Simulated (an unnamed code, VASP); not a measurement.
# Cu2C (graphene on Cu(111)): VASP beside the unnamed code

One calculation is typed for both programs; each brings its own data sets. How far apart do they land? The cell is taken from a series of runs on this material, whose earlier steps may have relaxed, scaled, displaced or heated it; both programs get it as it stands.

Main program and level: unnamed code; plane waves, with VASP 6.6.1 beside it; PBE with D3(BJ).

### Step 1. Set-up

The cell holds 48 atoms: 32 Cu and 16 C. Cell: a = 8.895 Å, b = 4.934 Å, c = 24.546 Å, α = 90.0°, β = 90.0°, γ = 73.9°. 1 layer(s) of graphene at its own lattice constant on a slab of Cu(111) strained in the plane by up to 4.0 % to a common cell of 42 A^2; gaps of 3.25 A as starting values, lowest layers held; (so at first; earlier steps may have moved the atoms), displaced by a Gaussian of 0.01 A. Lattice constants are starting values near those of PBE. Vacuum lies along c.

### Step 2. VASP: single point, PBE with D3(BJ)

With cell and atoms fixed, the geometry can't cause a difference; cores, projectors, grids and the points listed under the comparison can.

Lines of VASP's logs that name or quote its potential files are left out.

INCAR

```
SYSTEM = Cu2C
PREC = Accurate
ENCUT = 520
EDIFF = 1E-06
NELM = 120
ISMEAR = -1
SIGMA = 0.1
LREAL = Auto
ALGO = Normal
GGA = PE
IVDW = 12
NBANDS = 248
LASPH = .TRUE.
LORBIT = 11
LWAVE = .FALSE.
LCHARG = .FALSE.
ISIF = 2
GGA_COMPAT = .FALSE.
KPAR = 4
```

POSCAR

```
Cu2C
1.0
    8.8948900000      0.0000000000      0.0000000000
    1.3684500000      4.7404300000      0.0000000000
    0.0000000000      0.0000000000     24.5460000000
Cu C
32 16
Direct
    0.6686900000      0.6653800000      0.3053300000
    0.7485100000      0.8768300000      0.3901100000
    0.8349300000      0.5833500000      0.4754500000
    0.6687800000      0.6657400000      0.5608900000
    0.4164300000      0.5408600000      0.3060100000
    0.4988200000      0.7496400000      0.3906900000
    0.5848400000      0.4577800000      0.4756300000
    0.4187900000      0.5407300000      0.5610700000
    0.6679000000      0.1652200000      0.3055000000
    0.7490300000      0.3744300000      0.3912600000
    0.8349500000      0.0826400000      0.4756500000
    0.6687300000      0.1657400000      0.5609600000
    0.1653300000      0.4171600000      0.3062200000
    0.2509000000      0.6246000000      0.3906900000
    0.3351400000      0.3326900000      0.4756600000
    0.1688600000      0.4158400000      0.5612100000
    0.4166000000      0.0429700000      0.3056700000
    0.4999700000      0.2475900000      0.3909100000
    0.5851700000      0.9574400000      0.4754600000
    0.4188500000      0.0407400000      0.5609900000
    0.9154100000      0.2943100000      0.3057600000
    0.9995100000      0.5010300000      0.3910200000
    0.0848500000      0.2083600000      0.4760800000
    0.9186300000      0.2909500000      0.5610900000
    0.1665600000      0.9185100000      0.3056800000
    0.2478300000      0.1243500000      0.3913900000
    0.3351200000      0.8327700000      0.4757500000
    0.1688100000      0.9157900000      0.5612200000
    0.9168500000      0.7919200000      0.3052800000
    0.0003800000      0.0002600000      0.3915100000
    0.0854500000      0.7077100000      0.4757600000
    0.9187800000      0.7907500000      0.5609800000
    0.0010700000      0.0004400000      0.8346800000
    0.1674700000      0.9173200000      0.8346700000
    0.0010600000      0.5004300000      0.8346900000
    0.1674800000      0.4173300000      0.8346600000
    0.2510700000      0.1253700000      0.8347000000
    0.4174700000      0.0423000000      0.8346700000
    0.2510700000      0.6253800000      0.8346900000
    0.4175000000      0.5422900000      0.8346700000
    0.5010800000      0.2503300000      0.8347000000
    0.6674600000      0.1673300000      0.8346600000
    0.5010600000      0.7503300000      0.8347000000
    0.6674700000      0.6673300000      0.8346600000
    0.7510800000      0.3753000000      0.8346900000
    0.9174700000      0.2924300000      0.8346500000
    0.7510800000      0.8752900000      0.8346900000
    0.9174800000      0.7924200000      0.8346600000
```

KPOINTS

```
Automatic mesh
0
Gamma
2 4 1
0 0 0
```

PAW data sets: Cu and C (PBE family, release 64).

Command:

```sh
$ mpirun -np 8 vasp_std
```

Numbers of over 12 decimals in the logs are rounded to 6 here.

The log of the run:

```text
[banner, memory and clock lines left out]
running    8 mpi-ranks, on    1 nodes
[...]
|                                                                             |
|           W    W    AA    RRRRR   N    N  II  N    N   GGGG   !!!           |
|           W    W   A  A   R    R  NN   N  II  NN   N  G    G  !!!           |
|           W    W  A    A  R    R  N N  N  II  N N  N  G       !!!           |
|           W WW W  AAAAAA  RRRRR   N  N N  II  N  N N  G  GGG   !            |
|           WW  WW  A    A  R   R   N   NN  II  N   NN  G    G                |
|           W    W  A    A  R    R  N    N  II  N    N   GGGG   !!!           |
|                                                                             |
|     For optimal performance we recommend to set                             |
|       NCORE = 2 up to number-of-cores-per-socket                            |
|     NCORE specifies how many cores store one orbital (NPAR=cpu/NCORE).      |
|     This setting can greatly improve the performance of VASP for DFT.       |
[...]
|                                                                             |
|        The reciprocal lattice is base centered orthorhombic,                |
|        whereas your k-lattice is simple monoclinic.                         |
|                                                                             |
|     Results are often still useful ...                                      |
|                                                                             |

 POSCAR, INCAR and KPOINTS ok, starting setup
[...]
entering main loop
       N       E                     dE             d eps       ncg     rms          rms(c)
DAV:   1     0.469471785658E+04    0.46947E+04   -0.17493E+05  2976   0.218E+03
DAV:   2     0.845565665425E+03   -0.38492E+04   -0.36814E+04  2976   0.525E+02
DAV:   3    -0.102962959730E+03   -0.94853E+03   -0.82668E+03  3440   0.275E+02
DAV:   4    -0.287124336521E+03   -0.18416E+03   -0.17156E+03  4736   0.125E+02
[...]
DAV:  28    -0.259069367230E+03   -0.52098E-04   -0.54962E-06  3008   0.345E-02    0.485E-03
DAV:  29    -0.259069387183E+03   -0.19953E-04   -0.40846E-06  2368   0.257E-02    0.326E-03
DAV:  30    -0.259069386843E+03    0.33933E-06   -0.10035E-06  1936   0.101E-02
   1 F= -.27542716E+03 E0= -.27524539E+03  d E =-.363540E+00
```

From OUTCAR (step 2):

```text
 Edisp (eV)  -16.35777

  Total      10.22670    11.81661     0.83807     1.18045    -0.00002     0.18813
  in kB      15.83096    18.29213     1.29734     1.82734    -0.00002     0.29123
  external pressure =       11.81 kB  Pullay stress =        0.00 kB

 POSITION                                       TOTAL-FORCE (eV/Angst)
 -----------------------------------------------------------------------------------
      6.85846      3.15419      7.49463        -0.203196      0.048947     -0.041198
      7.85781      4.15655      9.57564         0.086651     -0.125477      0.154343
      8.22490      2.76533     11.67040         0.002277      0.001572     -0.023687
      6.85976      3.15589     13.76761         0.000634      0.003113      0.055968
      4.44424      2.56391      7.51132         0.057621      0.044326     -0.114053
      5.46279      3.55362      9.58988         0.065695     -0.019294      0.052241
      5.82854      2.17007     11.67481         0.001247      0.001964     -0.023963
      4.46505      2.56329     13.77202         0.001303      0.001666      0.055228
      6.16699      0.78321      7.49880        -0.091057      0.081703     -0.080303
      7.17493      1.77496      9.60387         0.051815      0.059557     -0.014461
      7.53988      0.39175     11.67530         0.000236      0.001987     -0.025270
      6.17509      0.78568     13.76932        -0.000161     -0.000533      0.055034
      2.04145      1.97752      7.51648         0.079573      0.018205     -0.099428
      3.08646      2.96087      9.58988        -0.114776     -0.040938      0.101489
[...]
-----------------------------------------------------------------------------------
    total drift:                                0.029565     -0.065274     -0.000273

  FREE ENERGIE OF THE ION-ELECTRON SYSTEM (eV)
  ---------------------------------------------------
  free  energy   TOTEN  =      -275.4271572591 eV

  energy  without entropy=     -275.0636175656  energy(sigma->0) =     -275.24538741

[... 1 further part left out ...]
```

Dispersion corrections of this kind ignore metallic screening and tend to overbind metals.

### Step 3. The unnamed code: single point, PBE with D3(BJ)

The unnamed code runs on its default PAW (the set named soft_2) files.

The same cell, functional, mesh and smearing now go to the unnamed code, which takes its cutoff from its data sets.

input.yaml

```yaml
crystal:
  lattice:
    - [8.89489, 0.0, 0.0]
    - [1.36845, 4.74043, 0.0]
    - [0.0, 0.0, 24.546]
  atoms:
    - { symbol: Cu, position: [0.66869, 0.66538, 0.30533] }
    - { symbol: Cu, position: [0.74851, 0.87683, 0.39011] }
    - { symbol: Cu, position: [0.83493, 0.58335, 0.47545] }
    - { symbol: Cu, position: [0.66878, 0.66574, 0.56089] }
    - { symbol: Cu, position: [0.41643, 0.54086, 0.30601] }
    - { symbol: Cu, position: [0.49882, 0.74964, 0.39069] }
    - { symbol: Cu, position: [0.58484, 0.45778, 0.47563] }
    - { symbol: Cu, position: [0.41879, 0.54073, 0.56107] }
    - { symbol: Cu, position: [0.6679, 0.16522, 0.3055] }
    - { symbol: Cu, position: [0.74903, 0.37443, 0.39126] }
    - { symbol: Cu, position: [0.83495, 0.08264, 0.47565] }
    - { symbol: Cu, position: [0.66873, 0.16574, 0.56096] }
    - { symbol: Cu, position: [0.16533, 0.41716, 0.30622] }
    - { symbol: Cu, position: [0.2509, 0.6246, 0.39069] }
    - { symbol: Cu, position: [0.33514, 0.33269, 0.47566] }
    - { symbol: Cu, position: [0.16886, 0.41584, 0.56121] }
    - { symbol: Cu, position: [0.4166, 0.04297, 0.30567] }
    - { symbol: Cu, position: [0.49997, 0.24759, 0.39091] }
    - { symbol: Cu, position: [0.58517, 0.95744, 0.47546] }
    - { symbol: Cu, position: [0.41885, 0.04074, 0.56099] }
    - { symbol: Cu, position: [0.91541, 0.29431, 0.30576] }
    - { symbol: Cu, position: [0.99951, 0.50103, 0.39102] }
    - { symbol: Cu, position: [0.08485, 0.20836, 0.47608] }
    - { symbol: Cu, position: [0.91863, 0.29095, 0.56109] }
    - { symbol: Cu, position: [0.16656, 0.91851, 0.30568] }
    - { symbol: Cu, position: [0.24783, 0.12435, 0.39139] }
    - { symbol: Cu, position: [0.33512, 0.83277, 0.47575] }
    - { symbol: Cu, position: [0.16881, 0.91579, 0.56122] }
    - { symbol: Cu, position: [0.91685, 0.79192, 0.30528] }
    - { symbol: Cu, position: [0.00038, 0.00026, 0.39151] }
    - { symbol: Cu, position: [0.08545, 0.70771, 0.47576] }
    - { symbol: Cu, position: [0.91878, 0.79075, 0.56098] }
    - { symbol: C, position: [0.00107, 0.00044, 0.83468] }
    - { symbol: C, position: [0.16747, 0.91732, 0.83467] }
    - { symbol: C, position: [0.00106, 0.50043, 0.83469] }
    - { symbol: C, position: [0.16748, 0.41733, 0.83466] }
    - { symbol: C, position: [0.25107, 0.12537, 0.8347] }
    - { symbol: C, position: [0.41747, 0.0423, 0.83467] }
    - { symbol: C, position: [0.25107, 0.62538, 0.83469] }
    - { symbol: C, position: [0.4175, 0.54229, 0.83467] }
    - { symbol: C, position: [0.50108, 0.25033, 0.8347] }
    - { symbol: C, position: [0.66746, 0.16733, 0.83466] }
    - { symbol: C, position: [0.50106, 0.75033, 0.8347] }
    - { symbol: C, position: [0.66747, 0.66733, 0.83466] }
    - { symbol: C, position: [0.75108, 0.3753, 0.83469] }
    - { symbol: C, position: [0.91747, 0.29243, 0.83465] }
    - { symbol: C, position: [0.75108, 0.87529, 0.83469] }
    - { symbol: C, position: [0.91748, 0.79242, 0.83466] }
kpoints:
  mp_grid: { grid: [2, 4, 1] }
hamiltonian:
  xc: pbe
  dispersion: d3bj
scf:
  occupations: { method: fermi_dirac, width: 0.1 }
output:
  forces: true
  eigenvalues: true
```

Command:

```sh
$ dft run input.yaml --threads 5 --pin off --max-ram 76800MiB --backend cuda --events-out ev --progress --plain --runs-dir out
```

The log of the run:

```text
Engine: dft, x86_64-unknown-linux-gnu
Pseudopotentials: kind: paw
Pseudopotential: Cu, paw, valence charge 19, recommended cutoff 420 eV (normal), Cu.paw
Pseudopotential: C, paw, valence charge 4, recommended cutoff 420 eV (normal), C.paw
Functional definition: PBE
  parameter kappa = 0.804
  parameter beta = 0.066725
  exchange = pbe_x(kappa = kappa, mu = beta*pi^2/3)
  correlation = pbe_c(beta = beta)
concurrent solve slots: 3 of 5 are kept, ahead of what memory takes: no pass of the eigensolver takes more rounds on 3
device memory: the entry about to start is reckoned to put 13.6 GiB on a device that reports 78.6 GiB free
GPU FFT provider: cuFFT
GPU libraries: cuBLAS 13.8.2, cuFFT 12.4.0, cuSOLVER 12.3.4
Crystal: 48 atoms, lattice volume = 1034.997 Å³
Basis set: ecut = 420 eV, 20191 PW (Γ), exchange–correlation on 120×72×360 points (8 copies of the dense FFT grid, shifted against one another)
Bands: 404, of which v1, the nominal top of the filled ones, is band 336 counted from 1 (335 counted from 0)
Symmetry: 1 space group operations
Space group: P1 (ITA 1), of the structure as read, at distance tolerance 1.0e-4 Å
k-points: 6 of 8 (time reversal used)
Non-local potential: Cu, projectors of the file, l = 0: 3, l = 1: 2, l = 2: 3, l = 3: 1
Non-local potential: C, projectors of the file, l = 0: 2, l = 1: 2, l = 2: 1
PAW form: soft (Blöchl's): semilocal exchange-correlation on the pseudo side does not see the compensation charge
PAW one-centre angular grid: Cu, 590 points (default); XC on 64 Gauss nodes
PAW one-centre angular grid: C, 110 points (default); XC on 64 Gauss nodes
Initial density: superposition of atomic densities (neutral atoms: chi_scale 0, normalization atom), corrected by the library's trained network
Initial wavefunctions: pseudopotential atomic-orbital guess
GPU buffer pool allocated for 388800 grid points (all kernels)
GPU transforms: local potential and band sums: pruned to the plane-wave sphere, on 60×36×180
Functional: x = pbe(κ = 0.804, μ = 0.219515), c = pbe(β = 0.066725)
SCF iter   1: F=—  HF=-216029.108772 eV  |F-HF|=—  |Δ(HF+E_count)|=         —  Δρ=2.89e-3  dr2=4.77e-1  ethr=1.77e-3  ⟨swp⟩=6.8  Hψ=9963  notcnv=0  defer=155
preconditioner: auto → LDOS  [metal: Δε(μ)=0.072 eV  Ē_g=9.270 eV  σ=0.100 eV  W_gap=0.18  n_scr=272 (ndim 8)  ℏωp=23.5 eV  f_vac=0.504  D(μ)=11.65/eV (n_scr^D=48)  β→1.0]
SCF iter   2: F=—  HF=-216029.134311 eV  |F-HF|=—  |Δ(HF+E_count)|=   2.55e-2  Δρ=3.77e-3  dr2=2.05e-1  ethr=7.10e-5  ⟨swp⟩=2.5  Hψ=4145  notcnv=0  defer=261
SCF iter   3: F=—  HF=-216029.111862 eV  |F-HF|=—  |Δ(HF+E_count)|=   2.24e-2  Δρ=2.20e-3  dr2=2.82e-2  ethr=3.05e-5  ⟨swp⟩=2.0  Hψ=3423  notcnv=0  defer=261
SCF iter   4: F=—  HF=-216029.099756 eV  |F-HF|=—  |Δ(HF+E_count)|=   1.21e-2  Δρ=8.27e-4  dr2=7.08e-3  ethr=4.20e-6  ⟨swp⟩=2.0  Hψ=3894  notcnv=0  defer=250
SCF iter   5: F=—  HF=-216029.106061 eV  |F-HF|=—  |Δ(HF+E_count)|=   6.31e-3  Δρ=2.30e-4  dr2=7.70e-4  ethr=1.05e-6  ⟨swp⟩=2.2  Hψ=3316  notcnv=0  defer=250
SCF iter   6: F=—  HF=-216029.099190 eV  |F-HF|=—  |Δ(HF+E_count)|=   6.87e-3  Δρ=1.59e-4  dr2=1.40e-4  ethr=1.15e-7  ⟨swp⟩=2.0  Hψ=3365  notcnv=0  defer=250
SCF iter   7: F=—  HF=-216029.099191 eV  |F-HF|=—  |Δ(HF+E_count)|=   1.24e-6  Δρ=3.70e-5  dr2=7.72e-6  ethr=2.08e-8  ⟨swp⟩=3.0  Hψ=3346  notcnv=0  defer=250
SCF iter   8: F=—  HF=-216029.106076 eV  |F-HF|=—  |Δ(HF+E_count)|=   6.88e-3  Δρ=1.73e-5  dr2=1.92e-6  ethr=1.15e-9  ⟨swp⟩=3.0  Hψ=4885  notcnv=0  defer=250
SCF iter   9: F=—  HF=-216029.106077 eV  |F-HF|=—  |Δ(HF+E_count)|=   1.51e-6  Δρ=6.55e-6  dr2=3.38e-7  ethr=2.86e-10  ⟨swp⟩=2.0  Hψ=3295  notcnv=0  defer=250
SCF iter  10: F=-216029.106077 eV  HF=-216029.106077 eV  |F-HF|=4.59e-8  |Δ(HF+E_count)|=   1.62e-7  Δρ=2.54e-6  dr2=6.07e-8  ethr=1.49e-11  ⟨swp⟩=17.8  Hψ=13445  notcnv=0
SCF 1 converged in 10 iterations: F = -216029.106077 eV  dr2 = 6.07e-8
  greatest PAW one-centre occupation: 1.000 electrons in one spin orbital (limit 2), on the Cu atom at site 16 (counted from 0), in its partial waves of l = 0
SCF converged after 10 iterations
Free energy (F): -216029.106077 eV
Harris-Foulkes:  -216029.106077 eV  (|F-HF|=4.59e-8)
Internal energy: -216028.741489 eV  (E = F + TS)
E sigma→0 (E₀):  -216028.923783 eV
Entropy (-TS):   -0.364588 eV (-7.596 meV/atom)
Fermi energy:    4.685213 eV
--- Per-component energies (eV) ---
  E_band       = -19135.717325
  E_kinetic    = 11068.110017
  E_local      = -1343858.785833  (includes V_loc(G=0)·N_el)
  E_nonlocal   = 12912.774016
  E_hartree    = 659978.139217
  E_xc         = -3634.985715
  E_vxc        = -4650.218909  (∫ρ·V_xc dr)
  E_paw        = -54799.981337  (= ΣΔE_a)
  E_vpaw       = -14564.011088  (= ΣTr[D̂ρ^β])
  E_aug_tail   = 0.009503  (compensation charges beyond the density's cutoff)
  E_ewald      = 502322.336700
  E_disp       = -16.358059  (pairwise vdW)
[...]
k-point 2: bands = [... 332 lower, 3.8200, 3.8216, 4.2053, 4.2086, 5.1637, 5.1722, 5.4330, 5.4365, ... 64 higher]
  k-point 5: bands = [... 332 lower, 3.8221, 3.8223, 4.2073, 4.2097, 5.1679, 5.1701, 5.4305, 5.4368, ... 64 higher]
```

It took 3.5 s on 1 × NVIDIA H100 80GB HBM3 with 5 threads of AMD EPYC 7R13 (Zen 3), shared host; peak memory 1.2 GiB.

### Step 4. Comparison

Known differences besides the potentials themselves: the data sets hold 672 valence electrons in the unnamed code (on its default PAW (the set named soft_2) files) and 416 in VASP; the cutoff is 420 eV in the unnamed code and 520 eV in VASP (PREC = Accurate, projectors in real space). Total energies have different zeros and are not compared.

Forces on 10 of the 48 atoms, those with the largest forces and the largest differences (eV/Å; atoms numbered as in POSCAR):

| atom | unnamed code x, y, z | VASP x, y, z |
| --- | --- | --- |
| Cu1 | -0.202, 0.047, -0.026 | -0.203, 0.049, -0.041 |
| Cu2 | 0.088, -0.127, 0.158 | 0.087, -0.125, 0.154 |
| Cu4 | 0.001, 0.002, 0.039 | 0.001, 0.003, 0.056 |
| Cu5 | 0.058, 0.042, -0.097 | 0.058, 0.044, -0.114 |
| Cu9 | -0.090, 0.080, -0.065 | -0.091, 0.082, -0.080 |
| Cu12 | 0.001, -0.002, 0.038 | 0.000, -0.001, 0.055 |
| Cu14 | -0.113, -0.043, 0.103 | -0.115, -0.041, 0.101 |
| Cu20 | 0.002, -0.001, 0.038 | 0.002, 0.001, 0.055 |
| Cu21 | 0.074, -0.132, -0.016 | 0.074, -0.131, -0.032 |
| Cu26 | 0.165, 0.048, -0.004 | 0.164, 0.050, -0.004 |

The forces differ by 5.9 meV/Å r.m.s., which is 12.3 % of the r.m.s. force of 0.048 eV/Å (both taken over all components). Where the cell holds vacuum, a pressure given here is an average over it and none of the material.

### Step 5. Outcome

| Property | Result |
| --- | --- |
| r.m.s. force difference (single point, PBE with D3(BJ)) | 5.9 meV/Å |

What this shows: The r.m.s. force difference is 5.9 meV/Å (single point, PBE with D3(BJ)), within the 12 meV/Å picked in this series as the mark of a large difference. The data sets hold unlike numbers of valence electrons (672 in the unnamed code and 416 in VASP), so part of the differences may come from the potentials. Such differences can come from data sets, numerical settings and the points named under the comparisons, not from the functional's error against experiment.

[Lines on the potential files, build, host, timing and source positions are cut from VASP's logs without a mark.]

[Logs are printed without paths, hosts, clocks, repeated set-up lines and the standing remarks that a program may print on its own settings, such as how far it seeks lower states.]

[Hosts, paths, dates, database ids (printed as entryN), source tags and the programs' standing remarks are cut or masked in the printed files.]

[VASP runs that did not converge can be left out without a line of their own.]
